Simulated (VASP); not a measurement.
Output of a VASP run:

### OSZICAR
```
       N       E                     dE             d eps       ncg     rms          rms(c)
DAV:   1     0.201586320693E+03    0.20159E+03   -0.92841E+03 11280   0.510E+02
DAV:   2    -0.268221669917E+01   -0.20427E+03   -0.17913E+03  9316   0.146E+02
DAV:   3    -0.228460215800E+02   -0.20164E+02   -0.19325E+02  9872   0.402E+01
DAV:   4    -0.238293761748E+02   -0.98335E+00   -0.96523E+00 12528   0.823E+00
DAV:   5    -0.238479893319E+02   -0.18613E-01   -0.18598E-01 10952   0.116E+00    0.636E+00
DAV:   6    -0.230084147875E+02    0.83957E+00   -0.22601E-01 11652   0.278E+00    0.473E+00
DAV:   7    -0.229033948207E+02    0.10502E+00   -0.21999E-01 12568   0.169E+00    0.261E+00
DAV:   8    -0.229067701790E+02   -0.33754E-02   -0.41065E-02 12852   0.635E-01    0.693E-01
DAV:   9    -0.229089682961E+02   -0.21981E-02   -0.62024E-03 12504   0.230E-01    0.206E-01
DAV:  10    -0.229093666671E+02   -0.39837E-03   -0.53128E-04 12484   0.791E-02    0.115E-01
DAV:  11    -0.229098604006E+02   -0.49373E-03   -0.64013E-04 11064   0.608E-02    0.502E-02
DAV:  12    -0.229099626413E+02   -0.10224E-03   -0.24322E-04 13172   0.304E-02    0.244E-02
DAV:  13    -0.229099754322E+02   -0.12791E-04   -0.27195E-05 12324   0.101E-02    0.127E-02
DAV:  14    -0.229099792821E+02   -0.38499E-05   -0.14358E-05 12476   0.682E-03    0.419E-03
DAV:  15    -0.229099799912E+02   -0.70910E-06   -0.26903E-06 13020   0.257E-03    0.269E-03
DAV:  16    -0.229099801465E+02   -0.15536E-06   -0.77623E-07 11612   0.170E-03    0.116E-03
DAV:  17    -0.229099801882E+02   -0.41618E-07   -0.17722E-07 11660   0.744E-04
   1 F= -.22909980E+02 E0= -.22909980E+02  d E =-.798523E-31
 imaginary and real dielectric function
```

**OUTCAR**
```
------------------------ aborting loop because EDIFF is reached ----------------------------------------
  FORCE on cell =-STRESS in cart. coord.  units (eV):
  Direction    XX          YY          ZZ          XY          YZ          ZX
  --------------------------------------------------------------------------------------
  Total       -0.0432055     -0.0432055     -0.0236813      0.0000000      0.0000000      0.0000000
  in kB       -0.6134727     -0.6134727     -0.3362496      0.0000000      0.0000000      0.0000000
  external PRESSURE =      -0.5210650 kB  Pullay stress =       0.0000000 kB
  volume of cell :      112.84
      direct lattice vectors                 reciprocal lattice vectors
     2.121973560  1.225121636  7.234093093     0.235629703  0.136040877  0.046078116
    -2.121973560  1.225121636  7.234093093    -0.235629703  0.136040877  0.046078116
     0.000000000 -2.450244252  7.234093091     0.000000000 -0.272081755  0.046078097
 POSITION                                       TOTAL-FORCE (eV/Angst)
 -----------------------------------------------------------------------------------
      0.00000     -0.00000     10.85114         0.000000     -0.000000      0.000000
      0.00000      0.00000      0.00000         0.000000     -0.000000      0.000000
      0.00000     -0.00000     15.98211         0.000000      0.000000     -0.008740
      0.00000     -0.00000      5.72017         0.000000     -0.000000      0.008740
 -----------------------------------------------------------------------------------
    total drift:                                0.000000      0.000000     -0.000000
  FREE ENERGIE OF THE ION-ELECTRON SYSTEM (eV)
  ---------------------------------------------------
  free  energy   TOTEN  =       -22.9099801882 eV

  energy  without entropy=      -22.9099801882  energy(sigma->0) =      -22.90998019

 plasma frequency squared (from intraband transitions) (eV^2)
  --------------------------------------------------------------------------------------
       0.000       0.000       0.000
       0.000       0.000      -0.000
       0.000      -0.000       0.000

 plasma frequency squared (from interband transitions, int dw w eps(2)(w)) (eV^2)
  --------------------------------------------------------------------------------------
     334.624       0.000       0.000       0.000      -0.000       0.000
      -0.000       0.000     334.624       0.000      -0.000       0.000
      -0.000      -0.000      -0.000      -0.000     335.217       0.000
```
(Selected blocks of OUTCAR.)

**POSCAR**
```
KLaS2
1
    2.1219735605     1.2251216360     7.2340930925
   -2.1219735605     1.2251216360     7.2340930925
    0.0000000000    -2.4502442518     7.2340930909
K La S
1 1 2
Direct
  0.5000000000   0.5000000000   0.5000000000
  0.0000000000   0.0000000000   0.0000000000
  0.7364254876   0.7364254876   0.7364254876
  0.2635745124   0.2635745124   0.2635745124
```

Write an INCAR and KPOINTS that could have produced this output.

One answer among several that fit: the input of the run itself, PBEsol GGA, plane waves, VASP's PBE PAW potentials (set 64).

File KPOINTS:
```
Automatic mesh
0
G
  8 8 8
0 0 0
```

**INCAR**
```
! general
SYSTEM  = KLaS2
PREC    = Accurate
ENCUT   = 400
LREAL   = .FALSE.   ! projection in real space or not
LASPH   = .TRUE.
NBANDS  = 60

! electronic loop
EDIFF   = 1E-7   ! SCF stop (eV)
NELM    = 100   ! most electronic steps
ALGO    = Normal
LMAXMIX = 6

! smearing
ISMEAR  = 0
SIGMA   = 0.01   ! width (eV)

! functional
GGA     = PS

! output
LWAVE   = .FALSE.
LCHARG  = .FALSE.
NEDOS   = 1001   ! DOS grid

! other
LOPTICS = .TRUE.
CSHIFT  = 0.1
```

POTCAR, in this order: K_sv La S (PBE.64 set). Program: vasp_std.

The dielectric response may not be converged in the k-mesh; for small gaps it tends to come out too large.

The structure comes from a computed database's KLaS2 entry (R-3m); how it stands against other phases isn't given here. It was relaxed first.
